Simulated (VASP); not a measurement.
Output of a VASP run:

**OSZICAR**
```
       N       E                     dE             d eps       ncg     rms          rms(c)
DAV:   1     0.651584129074E+02    0.65158E+02   -0.75670E+03   608   0.799E+02
DAV:   2    -0.410716137953E+01   -0.69266E+02   -0.68248E+02   710   0.193E+02
DAV:   3    -0.640511727825E+01   -0.22980E+01   -0.22944E+01   614   0.338E+01
DAV:   4    -0.641970691073E+01   -0.14590E-01   -0.14589E-01   704   0.320E+00
DAV:   5    -0.641989458499E+01   -0.18767E-03   -0.18767E-03   650   0.332E-01    0.329E+00
DAV:   6    -0.603627772737E+01    0.38362E+00   -0.76101E-01   638   0.510E+00    0.217E+00
DAV:   7    -0.600923294862E+01    0.27045E-01   -0.15656E-01   590   0.206E+00    0.130E+00
DAV:   8    -0.600873989869E+01    0.49305E-03   -0.22669E-02   626   0.116E+00    0.195E-01
DAV:   9    -0.600834094896E+01    0.39895E-03   -0.21728E-03   674   0.270E-01    0.972E-02
DAV:  10    -0.600854663346E+01   -0.20568E-03   -0.52392E-04   602   0.131E-01    0.312E-02
DAV:  11    -0.600854031821E+01    0.63153E-05   -0.29115E-05   692   0.415E-02    0.909E-03
DAV:  12    -0.600854076437E+01   -0.44616E-06   -0.33670E-06   582   0.146E-02
   1 F= -.60085408E+01 E0= -.60085408E+01  d E =-.373706E-10
```

### OUTCAR
```
------------------------ aborting loop because EDIFF is reached ----------------------------------------
  FORCE on cell =-STRESS in cart. coord.  units (eV):
  Direction    XX          YY          ZZ          XY          YZ          ZX
  --------------------------------------------------------------------------------------
  Total        0.2365248      0.2365248      0.2365248      0.0000000      0.0000000     -0.0000000
  in kB        6.6925814      6.6925814      6.6925814      0.0000000      0.0000000     -0.0000000
  external PRESSURE =       6.6925814 kB  Pullay stress =       0.0000000 kB
  volume of cell :       56.62
      direct lattice vectors                 reciprocal lattice vectors
     3.840000000  0.000000000  0.000000000     0.260416667  0.000000000  0.000000000
     0.000000000  3.840000000  0.000000000     0.000000000  0.260416667  0.000000000
     0.000000000  0.000000000  3.840000000     0.000000000  0.000000000  0.260416667
  FREE ENERGIE OF THE ION-ELECTRON SYSTEM (eV)
  ---------------------------------------------------
  free  energy   TOTEN  =        -6.0085407644 eV

  energy  without entropy=       -6.0085407643  energy(sigma->0) =       -6.00854076
```
(Selected blocks of OUTCAR.)

### POSCAR
```
TlCl
1
    3.8400000000     0.0000000000     0.0000000000
    0.0000000000     3.8400000000     0.0000000000
    0.0000000000     0.0000000000     3.8400000000
Tl Cl
1 1
Direct
  0.0000000000   0.0000000000   0.0000000000
  0.5000000000   0.5000000000   0.5000000000
```

Problem. Reconstruct the remaining input files.

Solution. Several could match; the one computed here: the input of the run itself, PBE GGA, plane waves, VASP's PBE PAW potentials (set 64).

INCAR:
```
ALGO = Normal
EDIFF = 1E-6
ENCUT = 300
GGA = PE
ISIF = 2
ISMEAR = -1
LASPH = .TRUE.
LCHARG = .FALSE.
LMAXMIX = 4
LREAL = .FALSE.
LWAVE = .FALSE.
NELM = 100
PREC = Accurate
SIGMA = 0.02
SYSTEM = TlCl
```

**KPOINTS**
```
Automatic mesh
0
gamma
 7 7 7
```

POTCAR, in this order: Tl_d Cl (PBE.64 set). Program: vasp_std.

At this cut-off the stress carries a Pulay error, which pulls relaxed volumes low.

The structure is a typed TlCl crystal (Pm-3m). The cell was not relaxed at this level.
